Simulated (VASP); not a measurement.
# How smearing and k-mesh change a VASP run on NaHg2, part 2 of 4

A convergence test on NaHg2: the smearing and k-mesh. The atoms are off their equilibrium sites, so that forces can be compared too. The series runs use r2SCAN. The atoms of the start are displaced at random from the sites of a P6mm cell.

VASP 6.6.1; r2SCAN; plane waves and PAW (Na_pv, Hg).

Still holding for the runs below: This run has no spin polarisation. Its electron count is odd, so without a moment it is a metal by construction. The k-mesh is coarse for a metal.

So far. Step 6 (Smearing: ISMEAR = 0, SIGMA = 0.5): Against the run before the energy at zero width moves by -1.91 meV an atom and the pressure by +0.30 GPa, after 15 cycles in 2.4 min. The entropy term T·S comes to 41.08 meV an atom in size.

## Step 7: Smearing: ISMEAR = 2, SIGMA = 0.01

Contents of INCAR:

```
SYSTEM = NaHg2
PREC = Accurate
ENCUT = 400
EDIFF = 1E-06
NELM = 100
ISMEAR = 2
SIGMA = 0.01
LREAL = .FALSE.
ALGO = Normal
METAGGA = R2SCAN
LASPH = .TRUE.
NBANDS = 21
LORBIT = 11
LWAVE = .FALSE.
LCHARG = .FALSE.
KPAR = 4
ISIF = 2
```

Contents of POSCAR:

```
NaHg2
1.0
    5.0290000000      0.0000000000      0.0000000000
   -2.5145000000      4.3552417556      0.0000000000
    0.0000000000      0.0000000000      3.2304000000
Na Hg
1 2
Direct
    0.0167380000      0.0123420000      0.0252820000
    0.3373890000      0.6696810000      0.4848040000
    0.6682240000      0.3434590000      0.5059680000
```

Contents of KPOINTS:

```
Automatic mesh
0
Gamma
5 5 7
0 0 0
```

The projector-augmented-wave data sets are Na_pv and Hg (PBE family, release 64).

The run is started by

```sh
mpirun -np 4 vasp_std
```

Output:

```text
[... set-up lines as in an earlier step ...]
 entering main loop
       N       E                     dE             d eps       ncg     rms          rms(c)
DAV:   1     0.134542952859E+03    0.13454E+03   -0.13060E+04  3696   0.135E+03
DAV:   2    -0.102106167387E+03   -0.23665E+03   -0.22358E+03  3774   0.380E+02
DAV:   3    -0.111619013902E+03   -0.95128E+01   -0.94240E+01  4352   0.855E+01
DAV:   4    -0.111707802015E+03   -0.88788E-01   -0.88721E-01  3891   0.814E+00
[...]
DAV:  14    -0.103055168286E+03    0.45696E-05   -0.74712E-07  2278   0.909E-03    0.133E-03
DAV:  15    -0.103055166732E+03    0.15534E-05   -0.13259E-07  2088   0.372E-03    0.319E-04
DAV:  16    -0.103055165886E+03    0.84595E-06   -0.13489E-08  2033   0.944E-04
   1 F= -.10305517E+03 E0= -.10305517E+03  d E =0.691215E-05
```

Run time: 2.5 min. Hardware: 4 MPI ranks of AMD EPYC 7R43, shared host; peak memory 0.77 GiB; 9.7 min of CPU time.

Parts of OUTCAR (step 7):

```text
  Total        0.1230164     -0.0376372      0.6190283     -0.0715840     -0.0140153      0.0605522
  in kB        2.7856294     -0.8522700     14.0175096     -1.6209756     -0.3173680      1.3711667
  external PRESSURE =       5.3169563 kB  Pullay stress =       0.0000000 kB

 POSITION                                       TOTAL-FORCE (eV/Angst)
 -----------------------------------------------------------------------------------
      0.05314      0.05375      0.08167        -0.097584     -0.033640     -0.089630
      0.01282      2.91662      1.56611        -0.029295      0.107623      0.051954
      2.49687      1.49585      1.63448         0.126879     -0.073983      0.037676
 -----------------------------------------------------------------------------------
    total drift:                               -0.030060      0.009970     -0.004112

  FREE ENERGIE OF THE ION-ELECTRON SYSTEM (eV)
  ---------------------------------------------------
  free  energy   TOTEN  =      -103.0551658864 eV

  energy  without entropy=     -103.0551727986  energy(sigma->0) =     -103.05516761

[... 2 parts as in an earlier step ...]

[... 1 further part left out ...]
[key lines of the parts left out:]
E-fermi :   2.4730
```

Against the first of the series the energy at zero width stays within 0.01 meV an atom and the pressure within 0.01 GPa, after 16 cycles in 2.5 min. The entropy term T·S comes to 0.00 meV an atom in size.

## Step 8: Smearing: ISMEAR = 2, SIGMA = 0.05

Changes to INCAR since step 7:

```diff
@@ -6,3 +6,3 @@
 ISMEAR = 2
-SIGMA = 0.01
+SIGMA = 0.05
 LREAL = .FALSE.
```

POSCAR is that of step 7.

KPOINTS is that of step 7.

The run is started by

```sh
mpirun -np 4 vasp_std
```

Output:

```text
[... set-up lines as in an earlier step ...]
 entering main loop
       N       E                     dE             d eps       ncg     rms          rms(c)
DAV:   1     0.134542903738E+03    0.13454E+03   -0.13060E+04  3696   0.135E+03
DAV:   2    -0.102106174574E+03   -0.23665E+03   -0.22357E+03  3774   0.380E+02
DAV:   3    -0.111619110696E+03   -0.95129E+01   -0.94238E+01  4352   0.855E+01
DAV:   4    -0.111707929660E+03   -0.88819E-01   -0.88783E-01  3891   0.815E+00
[...]
DAV:  13    -0.103055265523E+03    0.45088E-05   -0.87835E-06  4011   0.268E-02    0.528E-03
DAV:  14    -0.103055260306E+03    0.52176E-05   -0.95116E-07  2303   0.101E-02    0.111E-03
DAV:  15    -0.103055259321E+03    0.98431E-06   -0.11699E-07  2133   0.315E-03
   1 F= -.10305526E+03 E0= -.10305530E+03  d E =0.160025E-03
```

The job ended after 2.2 min (4 MPI ranks; peak memory 0.77 GiB).

Parts of OUTCAR (step 8):

```text
  Total        0.0998733     -0.0719936      0.6567828     -0.0791424      0.0029635      0.0254094
  in kB        2.2615697     -1.6302513     14.8724384     -1.7921304      0.0671055      0.5753790
  external PRESSURE =       5.1679189 kB  Pullay stress =       0.0000000 kB

 POSITION                                       TOTAL-FORCE (eV/Angst)
 -----------------------------------------------------------------------------------
      0.05314      0.05375      0.08167        -0.097263     -0.033584     -0.089748
      0.01282      2.91662      1.56611        -0.036535      0.113236      0.052201
      2.49687      1.49585      1.63448         0.133798     -0.079651      0.037547
 -----------------------------------------------------------------------------------
    total drift:                               -0.030017      0.009951     -0.004279

  FREE ENERGIE OF THE ION-ELECTRON SYSTEM (eV)
  ---------------------------------------------------
  free  energy   TOTEN  =      -103.0552593215 eV

  energy  without entropy=     -103.0554193463  energy(sigma->0) =     -103.05529933

[... 2 parts as in an earlier step ...]

[... 1 further part left out ...]
[key lines of the parts left out:]
E-fermi :   2.4819
```

Against the run before the energy at zero width moves by -0.04 meV an atom and the pressure by -0.01 GPa, after 15 cycles in 2.2 min. The entropy term T·S comes to 0.05 meV an atom in size.

## Step 9: Smearing: ISMEAR = 2, SIGMA = 0.1

Changes to INCAR since step 8:

```diff
@@ -6,3 +6,3 @@
 ISMEAR = 2
-SIGMA = 0.05
+SIGMA = 0.1
 LREAL = .FALSE.
```

POSCAR is that of step 8.

KPOINTS is that of step 8.

The run is started by

```sh
mpirun -np 4 vasp_std
```

Output:

```text
[... set-up lines as in an earlier step ...]
 entering main loop
       N       E                     dE             d eps       ncg     rms          rms(c)
DAV:   1     0.134542917209E+03    0.13454E+03   -0.13060E+04  3696   0.135E+03
DAV:   2    -0.102106141306E+03   -0.23665E+03   -0.22357E+03  3774   0.380E+02
DAV:   3    -0.111619122889E+03   -0.95130E+01   -0.94231E+01  4352   0.855E+01
DAV:   4    -0.111707867073E+03   -0.88744E-01   -0.88687E-01  3891   0.814E+00
[...]
DAV:  14    -0.103055348425E+03    0.38578E-05   -0.69346E-07  2148   0.879E-03    0.196E-03
DAV:  15    -0.103055346906E+03    0.15195E-05   -0.27043E-07  2143   0.510E-03    0.302E-04
DAV:  16    -0.103055346113E+03    0.79305E-06   -0.13983E-08  2048   0.109E-03
   1 F= -.10305535E+03 E0= -.10305510E+03  d E =-.986800E-03
```

Elapsed: 2.4 min, on 4 MPI ranks; peak memory 0.77 GiB; 9.3 min of CPU time.

OUTCAR, selected parts (step 9):

```text
  Total        0.1274462     -0.0386420      0.6332111     -0.0855513      0.0085274      0.0165816
  in kB        2.8859391     -0.8750245     14.3386707     -1.9372556      0.1930982      0.3754809
  external PRESSURE =       5.4498618 kB  Pullay stress =       0.0000000 kB

 POSITION                                       TOTAL-FORCE (eV/Angst)
 -----------------------------------------------------------------------------------
      0.05314      0.05375      0.08167        -0.097344     -0.033726     -0.089635
      0.01282      2.91662      1.56611        -0.051865      0.111916      0.052757
      2.49687      1.49585      1.63448         0.149209     -0.078190      0.036878
 -----------------------------------------------------------------------------------
    total drift:                               -0.030001      0.009962     -0.004188

  FREE ENERGIE OF THE ION-ELECTRON SYSTEM (eV)
  ---------------------------------------------------
  free  energy   TOTEN  =      -103.0553461129 eV

  energy  without entropy=     -103.0543593124  energy(sigma->0) =     -103.05509941

[... 2 parts as in an earlier step ...]

[... 1 further part left out ...]
[key lines of the parts left out:]
E-fermi :   2.4858
```

Against the run before the energy at zero width moves by +0.07 meV an atom and the pressure by +0.03 GPa, after 16 cycles in 2.4 min. The entropy term T·S comes to 0.33 meV an atom in size.

## Step 10: Smearing: ISMEAR = 2, SIGMA = 0.2

Changes to INCAR since step 9:

```diff
@@ -6,3 +6,3 @@
 ISMEAR = 2
-SIGMA = 0.1
+SIGMA = 0.2
 LREAL = .FALSE.
```

POSCAR is that of step 9.

KPOINTS is that of step 9.

The run is started by

```sh
mpirun -np 4 vasp_std
```

Output:

```text
[... set-up lines as in an earlier step ...]
 entering main loop
       N       E                     dE             d eps       ncg     rms          rms(c)
DAV:   1     0.134543631237E+03    0.13454E+03   -0.13060E+04  3696   0.135E+03
DAV:   2    -0.102106045249E+03   -0.23665E+03   -0.22355E+03  3774   0.380E+02
DAV:   3    -0.111620073412E+03   -0.95140E+01   -0.94225E+01  4352   0.855E+01
DAV:   4    -0.111708683829E+03   -0.88610E-01   -0.88563E-01  3891   0.814E+00
[...]
DAV:  13    -0.103056406486E+03    0.21952E-05   -0.29715E-06  3477   0.154E-02    0.390E-03
DAV:  14    -0.103056402495E+03    0.39913E-05   -0.47341E-07  2133   0.779E-03    0.122E-03
DAV:  15    -0.103056401734E+03    0.76113E-06   -0.11721E-07  2118   0.326E-03
   1 F= -.10305640E+03 E0= -.10305620E+03  d E =-.787237E-03
```

Elapsed: 2.2 min, on 4 MPI ranks; peak memory 0.77 GiB; 8.9 min of CPU time.

From OUTCAR (step 10):

```text
  Total        0.1972770      0.0255444      0.5148262     -0.0921853      0.0098826      0.0156597
  in kB        4.4672141      0.5784376     11.6579190     -2.0874781      0.2237853      0.3546046
  external PRESSURE =       5.5678569 kB  Pullay stress =       0.0000000 kB

 POSITION                                       TOTAL-FORCE (eV/Angst)
 -----------------------------------------------------------------------------------
      0.05314      0.05375      0.08167        -0.097799     -0.034073     -0.089463
      0.01282      2.91662      1.56611        -0.068950      0.124151      0.053693
      2.49687      1.49585      1.63448         0.166748     -0.090078      0.035770
 -----------------------------------------------------------------------------------
    total drift:                               -0.030129      0.009981     -0.004060

  FREE ENERGIE OF THE ION-ELECTRON SYSTEM (eV)
  ---------------------------------------------------
  free  energy   TOTEN  =      -103.0564017340 eV

  energy  without entropy=     -103.0556144969  energy(sigma->0) =     -103.05620492

[... 2 parts as in an earlier step ...]

[... 1 further part left out ...]
[key lines of the parts left out:]
E-fermi :   2.4864
```

Against the run before the energy at zero width moves by -0.37 meV an atom and the pressure by +0.01 GPa, after 15 cycles in 2.2 min. The entropy term T·S comes to 0.26 meV an atom in size.

## Step 11: Smearing: ISMEAR = 2, SIGMA = 0.5

Changes to INCAR since step 10:

```diff
@@ -6,3 +6,3 @@
 ISMEAR = 2
-SIGMA = 0.2
+SIGMA = 0.5
 LREAL = .FALSE.
```

POSCAR is that of step 10.

KPOINTS is that of step 10.

The run is started by

```sh
mpirun -np 4 vasp_std
```

Output:

```text
[... set-up lines as in an earlier step ...]
 entering main loop
       N       E                     dE             d eps       ncg     rms          rms(c)
DAV:   1     0.134544045537E+03    0.13454E+03   -0.13060E+04  3696   0.135E+03
DAV:   2    -0.102103826682E+03   -0.23665E+03   -0.22357E+03  3774   0.380E+02
DAV:   3    -0.111620948066E+03   -0.95171E+01   -0.94249E+01  4352   0.856E+01
DAV:   4    -0.111709352812E+03   -0.88405E-01   -0.88372E-01  3891   0.814E+00
[...]
DAV:  13    -0.103059010161E+03    0.32610E-05   -0.28796E-06  3475   0.154E-02    0.397E-03
DAV:  14    -0.103059005810E+03    0.43504E-05   -0.61525E-07  2138   0.883E-03    0.864E-04
DAV:  15    -0.103059005505E+03    0.30525E-06   -0.57998E-08  2113   0.208E-03
   1 F= -.10305901E+03 E0= -.10305651E+03  d E =-.999049E-02
```

Elapsed: 2.2 min, on 4 MPI ranks; peak memory 0.75 GiB; 8.8 min of CPU time.

OUTCAR, selected parts (step 11):

```text
  Total        0.3096286      0.0927901      0.6295165     -0.1135273      0.0105288      0.0147558
  in kB        7.0113466      2.1011733     14.2550089     -2.5707560      0.2384190      0.3341353
  external PRESSURE =       7.7891763 kB  Pullay stress =       0.0000000 kB

 POSITION                                       TOTAL-FORCE (eV/Angst)
 -----------------------------------------------------------------------------------
      0.05314      0.05375      0.08167        -0.097134     -0.033762     -0.088675
      0.01282      2.91662      1.56611        -0.077773      0.131059      0.058427
      2.49687      1.49585      1.63448         0.174907     -0.097297      0.030248
 -----------------------------------------------------------------------------------
    total drift:                               -0.030112      0.009965     -0.003446

  FREE ENERGIE OF THE ION-ELECTRON SYSTEM (eV)
  ---------------------------------------------------
  free  energy   TOTEN  =      -103.0590055051 eV

  energy  without entropy=     -103.0490150122  energy(sigma->0) =     -103.05650788

[... 2 parts as in an earlier step ...]

[... 1 further part left out ...]
[key lines of the parts left out:]
E-fermi :   2.5025
```

Against the run before the energy at zero width moves by -0.10 meV an atom and the pressure by +0.22 GPa, after 15 cycles in 2.2 min. The entropy term T·S comes to 3.33 meV an atom in size.

## Step 12: Smearing: ISMEAR = -5

Changes to INCAR since step 11:

```diff
@@ -5,4 +5,4 @@
 NELM = 100
-ISMEAR = 2
-SIGMA = 0.5
+ISMEAR = -5
+SIGMA = 0.05
 LREAL = .FALSE.
```

POSCAR is that of step 11.

KPOINTS is that of step 11.

The run is started by

```sh
mpirun -np 4 vasp_std
```

Output:

```text
[... set-up lines as in an earlier step ...]
 entering main loop
       N       E                     dE             d eps       ncg     rms          rms(c)
DAV:   1     0.134526043858E+03    0.13453E+03   -0.13060E+04  3696   0.135E+03
DAV:   2    -0.102112024239E+03   -0.23664E+03   -0.22369E+03  3774   0.380E+02
DAV:   3    -0.111626545424E+03   -0.95145E+01   -0.94253E+01  4352   0.856E+01
DAV:   4    -0.111714903614E+03   -0.88358E-01   -0.88557E-01  3891   0.814E+00
[...]
DAV:  13    -0.103068726782E+03    0.22018E-05   -0.21299E-06  3224   0.132E-02    0.364E-03
DAV:  14    -0.103068721800E+03    0.49821E-05   -0.55089E-07  2168   0.845E-03    0.762E-04
DAV:  15    -0.103068721428E+03    0.37179E-06   -0.55344E-08  2103   0.206E-03
   1 F= -.10306872E+03 E0= -.10306872E+03  d E =0.000000E+00
 -----------------------------------------------------------------------------
|                                                                             |
|           W    W    AA    RRRRR   N    N  II  N    N   GGGG   !!!           |
|           W    W   A  A   R    R  NN   N  II  NN   N  G    G  !!!           |
|           W    W  A    A  R    R  N N  N  II  N N  N  G       !!!           |
|           W WW W  AAAAAA  RRRRR   N  N N  II  N  N N  G  GGG   !            |
|           WW  WW  A    A  R   R   N   NN  II  N   NN  G    G                |
|           W    W  A    A  R    R  N    N  II  N    N   GGGG   !!!           |
|                                                                             |
|     Tetrahedron method does not include variations of the Fermi             |
|     occupations, so forces and stress will be inaccurate. We suggest        |
|     using a different smearing scheme ISMEAR = 1 or 2 for metals in         |
|     relaxations.                                                            |
|                                                                             |
 -----------------------------------------------------------------------------
```

Wall time 2.2 min (4 MPI ranks); peak memory 0.77 GiB; 8.7 min of CPU time.

OUTCAR, selected parts (step 12):

```text
  Total        0.6069552      0.3871436      0.3313398     -0.1168784      0.0383671     -0.0359680
  in kB       13.7441221      8.7666253      7.5029838     -2.6466387      0.8687993     -0.8144734
  external PRESSURE =      10.0045771 kB  Pullay stress =       0.0000000 kB

 POSITION                                       TOTAL-FORCE (eV/Angst)
 -----------------------------------------------------------------------------------
      0.05314      0.05375      0.08167        -0.096256     -0.033466     -0.088253
      0.01282      2.91662      1.56611        -0.076900      0.131566      0.049155
      2.49687      1.49585      1.63448         0.173156     -0.098100      0.039099
 -----------------------------------------------------------------------------------
    total drift:                               -0.030041      0.009939     -0.003127

  FREE ENERGIE OF THE ION-ELECTRON SYSTEM (eV)
  ---------------------------------------------------
  free  energy   TOTEN  =      -103.0687214279 eV

  energy  without entropy=     -103.0687214279  energy(sigma->0) =     -103.06872143

[... 2 parts as in an earlier step ...]

[... 1 further part left out ...]
[key lines of the parts left out:]
E-fermi :   2.4833
```

With tetrahedra the forces and stress of a metal are not exact derivatives of the energy.

Against the first of the series the energy at zero width moves by -4.52 meV an atom and the pressure by +0.47 GPa, after 15 cycles in 2.2 min.

## Step 13: The smearing series as a table

This step: convergence of r2SCAN results with the smearing; plane waves and PAW (VASP 6.6.1).

Derived from the runs above.

One cell and one 5×5×7 mesh. Free energy against width, by row:

```tsv
Gaussian width σ (eV)	free energy less that at the narrowest width (meV/atom)
0.01	0
0.05	-0.36
0.1	-1.31
0.2	-4.36
0.5	-22.92
```

Differences are taken from the run with ISMEAR = 0, SIGMA = 0.01. Results of the series, by row:

```tsv
setting	status	energy less the reference (meV/atom)	pressure (GPa)	largest force difference (meV/Å)	SCF cycles	wall time (s)
ISMEAR = 0, SIGMA = 0.01	converged	0	0.5294	0	16	139.1
ISMEAR = 0, SIGMA = 0.05	converged	-0.03676	0.5473	18.49	16	141
ISMEAR = 0, SIGMA = 0.1	converged	-0.1892	0.6036	33.24	16	138
ISMEAR = 0, SIGMA = 0.2	converged	-0.501	0.7288	41.5	15	135
ISMEAR = 0, SIGMA = 0.5	converged	-2.41	1.029	46.63	15	146
ISMEAR = 2, SIGMA = 0.01	converged	0.001407	0.5317	4.885	16	147
ISMEAR = 2, SIGMA = 0.05	converged	-0.0425	0.5168	2.899	15	135
ISMEAR = 2, SIGMA = 0.1	converged	0.02414	0.545	17.68	16	141
ISMEAR = 2, SIGMA = 0.2	converged	-0.3444	0.5568	35.09	15	135
ISMEAR = 2, SIGMA = 0.5	converged	-0.4454	0.7789	43.59	15	133
ISMEAR = -5	converged	-4.517	1	42.72	15	131
```

(Continued in part 3 of 4.)

[Lines on the potential files, build, host, timing and source positions are cut from VASP's logs without a mark.]

[Logs are printed without paths, hosts, clocks, repeated set-up lines and the standing remarks that a program may print on its own settings, such as how far it seeks lower states.]

[Hosts, paths, dates, database ids (printed as entryN), source tags and the programs' standing remarks are cut or masked in the printed files.]

[A measured line is paired with the nearest computed mode of its activity, which favours agreement.]

[In band tables of VASP the shares of atoms and orbitals are scaled to a sum of 1 inside the atoms' spheres.]
